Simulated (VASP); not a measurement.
## From VASP inputs to the unnamed code: ScCuO$_{2}$ (strained delafossite (3R))

INCAR

```
EDIFF = 1E-7
LCHARG = .TRUE.
IBRION = -1
NELM = 120
PREC = Accurate
NSW = 0
LELF = .TRUE.
ISIF = 2
SIGMA = 0.02
LREAL = .FALSE.
GGA = PE
NBANDS = 25
LASPH = .TRUE.
ENCUT = 520
ISMEAR = -1
LWAVE = .FALSE.
```

KPOINTS

```
KPOINTS created by Atomic Simulation Environment
0
Gamma
10 10 10
0 0 0
```

KPOINTS_OPT

```
special points
9
Reciprocal
0.0000000000 0.0000000000 0.0000000000 1
0.5000000000 0.5000000000 0.5000000000 1
0.8155052951 0.1844947049 0.5000000000 1
0.5000000000 -0.1844947049 0.1844947049 1
0.5000000000 0.0000000000 0.0000000000 1
0.3422473525 -0.3422473525 0.0000000000 1
0.6577526475 0.0000000000 0.3422473525 1
0.5000000000 0.0000000000 0.5000000000 1
0.0000000000 0.0000000000 0.5000000000 1
```

POSCAR

```
Cu Sc O
 1.0000000000000000
     1.5275330064221604    0.8819215924705394    5.3930266663972741
    -1.5275330064221604    0.8819215924705394    5.3930266663972741
     0.0000000000000000   -1.7638431848910776    5.3930266664054507
 Cu  Sc  O
   1   1   2
Cartesian
 -0.0000000000000000 -0.0000000000000000  0.0000000000000000
  0.0000000000000001  0.0000000000250004  8.0895399996000013
  0.0000000000000000  0.0000000000053384  1.7273801663455275
 -0.0000000000000001  0.0000000000446624 14.4516998328544712
```

VASP ran with the recommended PBE PAW datasets (34 valence electrons in the cell).

**Question.** Write an unnamed-code input for this cell and level of theory.

**Answer.** 

```yaml
crystal:
  lattice:
    - [1.5275330064, 0.8819215925, 5.3930266664]
    - [-1.5275330064, 0.8819215925, 5.3930266664]
    - [0.0, -1.7638431849, 5.3930266664]
  atoms:
    - { symbol: Cu, position: [0.0, 0.0, 0.0] }
    - { symbol: Sc, position: [0.5, 0.5, 0.5] }
    - { symbol: O, position: [0.1067662788, 0.1067662788, 0.1067662788] }
    - { symbol: O, position: [0.8932337212, 0.8932337212, 0.8932337212] }
kpoints:
  mp_grid: { grid: [10, 10, 10] }
  band_path:
    path:
      - [0.0, 0.0, 0.0]
      - [0.5, 0.5, 0.5]
      - [0.8155052951, 0.1844947049, 0.5]
      - [0.5, -0.1844947049, 0.1844947049]
      - [0.5, 0.0, 0.0]
      - [0.3422473525, -0.3422473525, 0.0]
      - [0.6577526475, 0.0, 0.3422473525]
      - [0.5, 0.0, 0.5]
      - [0.0, 0.0, 0.5]
    npoints: 1
hamiltonian:
  xc: pbe
scf:
  occupations: { method: fermi_dirac, width: 0.02 }
  n_extra_bands: 5
output:
  forces: true
  stress: true
  eigenvalues: true
```

Other inputs would serve too.

```json
{"": "gap between bands v and c", "VASP": "2.17 eV", "unnamed code": "2.15 eV"}
{"": "least direct gap", "VASP": "2.17 eV", "unnamed code": "2.15 eV"}
{"": "pressure", "VASP": "38.8 GPa", "unnamed code": "37.0 GPa"}
{"": "largest force", "VASP": "0.16 eV/Å", "unnamed code": "0.16 eV/Å"}
```

The two codes use different PAW datasets and cutoffs. VASP's cell holds 34 valence electrons and the unnamed code's 42. The unnamed code's stress includes a Pulay correction; VASP's doesn't.

Run time: the PBE single point behind this (4 atoms in its input) took 5.2 min of wall time on one MPI rank of Intel Xeon Platinum 8488C. Command: `mpirun -np 1 vasp_std`. The host was shared with other jobs.
